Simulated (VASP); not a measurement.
Method: PBEsol GGA, VASP's PBE PAW potentials (set 64) (plane waves; VASP).

Input for VASP

KPOINTS:
```
Automatic mesh
0
Gamma
7 7 7
0 0 0
```

### INCAR
```
# general
SYSTEM  = ScBRh3
PREC    = Accurate
ENCUT   = 520
LREAL   = .False.
LASPH   = .True.

# electronic loop
EDIFF   = 1E-6
NELM    = 100
ALGO    = Normal
LMAXMIX = 4

# smearing
ISMEAR  = 1
SIGMA   = 0.1

# functional
GGA     = PS

# ions
IBRION  = 2
NSW     = 60
ISIF    = 3
EDIFFG  = -0.02

# output
LWAVE   = .False.
LCHARG  = .False.
```

**POSCAR**
```
ScBRh3
1.0
  4.0719979996   0.0000000000   0.0000000000
  0.0000000000   4.0719979996   0.0000000000
  0.0000000000   0.0000000000   4.0719979996
Sc B Rh
1 1 3
Direct
  0.0000000000   0.0000000000   0.0000000000
  0.5000000000   0.5000000000   0.5000000000
  0.0000000000   0.5000000000   0.5000000000
  0.5000000000   0.0000000000   0.5000000000
  0.5000000000   0.5000000000   0.0000000000
```

POTCAR, in this order: Sc_sv B Rh_pv (PBE.64 set). Program: vasp_std.

### Question
Estimate the energy per atom (σ→0), band gap (on the k-mesh).

### Answer

The energy per atom (σ→0) comes out as -8.366 eV/atom and the band gap (on the k-mesh) is none (metal, semimetal or under 0.01 eV).

**OSZICAR**
```
...
DAV:   8    -0.418512740842E+02    0.77210E-01   -0.34999E-01  2151   0.415E+00    0.211E+00
DAV:   9    -0.418328386985E+02    0.18435E-01   -0.70974E-02  1936   0.162E+00    0.428E-01
DAV:  10    -0.418310778795E+02    0.17608E-02   -0.16644E-02  1887   0.875E-01    0.222E-01
DAV:  11    -0.418308326004E+02    0.24528E-03   -0.10568E-03  1956   0.257E-01    0.243E-02
DAV:  12    -0.418308358384E+02   -0.32380E-05   -0.10661E-04  1925   0.621E-02    0.128E-02
DAV:  13    -0.418308343114E+02    0.15270E-05   -0.75202E-06  1446   0.176E-02    0.279E-03
DAV:  14    -0.418308341671E+02    0.14432E-06   -0.41473E-07   870   0.766E-03
   1 F= -.41830834E+02 E0= -.41829517E+02  d E =-.418308E+02
```

The structure comes from a computed database's ScBRh3 entry (Pm-3m); how it stands against other phases isn't given here. It was relaxed first. The start is the result of an earlier pass. The electron count is odd and the run is not spin-polarised, which forces a metal.
